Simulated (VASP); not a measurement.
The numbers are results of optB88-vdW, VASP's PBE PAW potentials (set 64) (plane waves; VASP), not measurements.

VASP ran on this input.

### INCAR
```
! general
SYSTEM   = CdI2
PREC     = Normal
ENCUT    = 400
LREAL    = F
LASPH    = T

! electronic loop
EDIFF    = 1E-5
NELM     = 100
NELMIN   = 4
ALGO     = Fast
LMAXMIX  = 4

! smearing
ISMEAR   = 0
SIGMA    = 0.05

! functional
GGA      = BO
LUSE_VDW = T
AGGAC    = 0.0
PARAM1   = 0.1833333333
PARAM2   = 0.22

! ions
IBRION   = 2
NSW      = 20
ISIF     = 2
EDIFFG   = -0.03

! output
LWAVE    = F
LCHARG   = F
```

KPOINTS:
```
Regular mesh
0
gamma
  8 8 5
```

### POSCAR
```
CdI2
1
    4.2943564019     0.0000000000     0.0000000000
   -2.1471782010     3.7190220360     0.0000000000
    0.0000000000     0.0000000000     6.9276737175
Cd I
1 2
Direct
  0.0000000000   0.0000000000   0.0000000000
  0.3333330000   0.6666670000   0.2490000000
  0.6666670000   0.3333330000   0.7510000000
```

POTCAR, in this order: Cd I (PBE.64 set). Program: vasp_std.

The resulting files:

**OSZICAR**
```
       N       E                     dE             d eps       ncg     rms          rms(c)
DAV:   1     0.149468644841E+03    0.14947E+03   -0.99417E+03  1360   0.105E+03
DAV:   2     0.856244292995E+01   -0.14091E+03   -0.13849E+03  1735   0.253E+02
DAV:   3     0.133030383111E+01   -0.72321E+01   -0.72239E+01  1554   0.612E+01
DAV:   4     0.122297936005E+01   -0.10732E+00   -0.10732E+00  2151   0.681E+00
DAV:   5     0.122260962972E+01   -0.36973E-03   -0.36973E-03  1790   0.385E-01    0.604E+00
RMM:   6     0.156737848031E+01    0.34477E+00   -0.61750E-01  1360   0.472E+00    0.499E+00
RMM:   7     0.159263465355E+01    0.25256E-01   -0.22918E-01  1360   0.237E+00    0.188E+00
RMM:   8     0.159428630772E+01    0.16517E-02   -0.14012E-02  1360   0.939E-01    0.514E-01
RMM:   9     0.159391797635E+01   -0.36833E-03   -0.23055E-03  1360   0.381E-01    0.125E-01
RMM:  10     0.159391259753E+01   -0.53788E-05   -0.25358E-04  1360   0.134E-01    0.302E-02
RMM:  11     0.159389664009E+01   -0.15957E-04   -0.83967E-05  1218   0.759E-02    0.935E-03
RMM:  12     0.159389555817E+01   -0.10819E-05   -0.15747E-05   866   0.311E-02
   1 F= 0.15938956E+01 E0= 0.15938956E+01  d E =0.159390E+01
       N       E                     dE             d eps       ncg     rms          rms(c)
DAV:   1     0.159331024289E+01   -0.58640E-03   -0.30542E-02  1659   0.766E-01    0.803E-02
RMM:   2     0.159321820682E+01   -0.92036E-04   -0.10178E-03  1190   0.166E-01    0.258E-02
RMM:   3     0.159321136480E+01   -0.68420E-05   -0.85388E-05  1106   0.652E-02    0.179E-02
RMM:   4     0.159321122695E+01   -0.13785E-06   -0.16680E-05   786   0.309E-02
   2 F= 0.15932112E+01 E0= 0.15932112E+01  d E =-.684331E-03
       N       E                     dE             d eps       ncg     rms          rms(c)
DAV:   1     0.159322406904E+01    0.12704E-04   -0.24210E-01  1373   0.216E+00    0.213E-01
RMM:   2     0.159243447309E+01   -0.78960E-03   -0.87396E-03  1321   0.510E-01    0.721E-02
RMM:   3     0.159236217452E+01   -0.72299E-04   -0.81269E-04  1175   0.207E-01    0.541E-02
RMM:   4     0.159235806538E+01   -0.41091E-05   -0.14716E-04  1162   0.980E-02    0.196E-02
RMM:   5     0.159235573267E+01   -0.23327E-05   -0.32235E-05   944   0.462E-02
   3 F= 0.15923557E+01 E0= 0.15923557E+01  d E =-.153983E-02
```

### OUTCAR
```
------------------------ aborting loop because EDIFF is reached ----------------------------------------
  FORCE on cell =-STRESS in cart. coord.  units (eV):
  Direction    XX          YY          ZZ          XY          YZ          ZX
  --------------------------------------------------------------------------------------
  Total       -0.1583143     -0.1583143     -0.2048513      0.0000000      0.0000000      0.0000000
  in kB       -2.2925379     -2.2925383     -2.9664363      0.0000000      0.0000000      0.0000000
  external PRESSURE =      -2.5171708 kB  Pullay stress =       0.0000000 kB
  volume of cell :      110.64
      direct lattice vectors                 reciprocal lattice vectors
     4.294356402  0.000000000  0.000000000     0.232863765  0.134443947  0.000000000
    -2.147178201  3.719022036  0.000000000     0.000000000  0.268887893  0.000000000
     0.000000000  0.000000000  6.927673718     0.000000000  0.000000000  0.144348600
  FREE ENERGIE OF THE ION-ELECTRON SYSTEM (eV)
  ---------------------------------------------------
  free  energy   TOTEN  =         1.5923557327 eV

  energy  without entropy=        1.5923557327  energy(sigma->0) =        1.59235573

 reached required accuracy - stopping structural energy minimisation
```
(Selected blocks of OUTCAR.)

File CONTCAR:
```
CdI2
   1.00000000000000
     4.2943564019000000    0.0000000000000000    0.0000000000000000
    -2.1471782010000000    3.7190220360000001    0.0000000000000000
     0.0000000000000000    0.0000000000000000    6.9276737175000003
  Cd              I
     1     2
Direct
     0.0000000000000000    0.0000000000000000    0.0000000000000000
     0.3333330000000032    0.6666669999999968    0.2514055137156873
     0.6666669999999968    0.3333330000000032    0.7485944862843128
```

The compound is CdI2 in the 1T layered structure. This run relaxes the ions in a fixed cell. Symmetry was kept, so distortions that lower it aren't found.
